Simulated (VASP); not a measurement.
Input:

```xyz
6
Lattice="4.5956 0.0000 -0.6502 0.0000 5.3667 0.0000 -0.9454 0.0000 5.6776" Properties=species:S:1:pos:R:3 pbc="T T T"
Pb     0.8805     4.0539     3.5849
Pb     2.7697     1.3706     1.4425
Cl     1.4449     1.3547     4.3917
Cl     2.2053     4.0381     0.6357
F      0.4532     1.3073     1.5998
F      3.1970     3.9906     3.4276
```

Calculation: LDA (Ceperley-Alder, Perdew-Zunger), VASP's LDA PAW potentials (set 64) (plane waves; VASP). Run with 520 eV cut-off, 7×5×5 Γ-centred mesh, Gaussian smearing of 0.010 eV, potentials Pb_d Cl F.

Problem. Give the direction-averaged independent-particle dielectric function (no local fields, no excitons; a broadening of 0.1 eV leaves a tail below the gap, and fine structure carries the noise of the k-mesh).

Solution. 
```json
[
 {"ħω (eV)": "0.00", "ε₁": "4.96", "ε₂": "0.00"},
 {"ħω (eV)": "0.20", "ε₁": "4.97", "ε₂": "0.01"},
 {"ħω (eV)": "0.50", "ε₁": "5.00", "ε₂": "0.01"},
 {"ħω (eV)": "0.70", "ε₁": "5.03", "ε₂": "0.02"},
 {"ħω (eV)": "1.00", "ε₁": "5.09", "ε₂": "0.03"},
 {"ħω (eV)": "1.30", "ε₁": "5.19", "ε₂": "0.04"},
 {"ħω (eV)": "1.50", "ε₁": "5.28", "ε₂": "0.05"},
 {"ħω (eV)": "1.80", "ε₁": "5.44", "ε₂": "0.06"},
 {"ħω (eV)": "2.00", "ε₁": "5.58", "ε₂": "0.08"},
 {"ħω (eV)": "2.30", "ε₁": "5.86", "ε₂": "0.11"},
 {"ħω (eV)": "2.60", "ε₁": "6.26", "ε₂": "0.17"},
 {"ħω (eV)": "2.80", "ε₁": "6.65", "ε₂": "0.25"},
 {"ħω (eV)": "3.10", "ε₁": "7.69", "ε₂": "0.72"},
 {"ħω (eV)": "3.30", "ε₁": "8.11", "ε₂": "2.11"},
 {"ħω (eV)": "3.60", "ε₁": "7.14", "ε₂": "2.37"},
 {"ħω (eV)": "3.90", "ε₁": "7.73", "ε₂": "3.18"},
 {"ħω (eV)": "4.10", "ε₁": "7.55", "ε₂": "4.10"},
 {"ħω (eV)": "4.40", "ε₁": "6.75", "ε₂": "5.20"},
 {"ħω (eV)": "4.60", "ε₁": "6.71", "ε₂": "5.33"},
 {"ħω (eV)": "4.90", "ε₁": "5.48", "ε₂": "6.10"},
 {"ħω (eV)": "5.20", "ε₁": "5.16", "ε₂": "7.10"},
 {"ħω (eV)": "5.40", "ε₁": "3.72", "ε₂": "7.74"},
 {"ħω (eV)": "5.70", "ε₁": "1.75", "ε₂": "7.57"},
 {"ħω (eV)": "6.00", "ε₁": "1.33", "ε₂": "5.98"}
]
```
ε₂ peaks at 5.4 eV (height 7.7); ε₁(0) averages 4.96, so the electronic refractive index below the gap tends to √4.96 = 2.23.

The structure comes from a computed database's PbClF entry (P2_1); how it stands against other phases isn't given here. It was relaxed first, which changed the volume by -15 %.
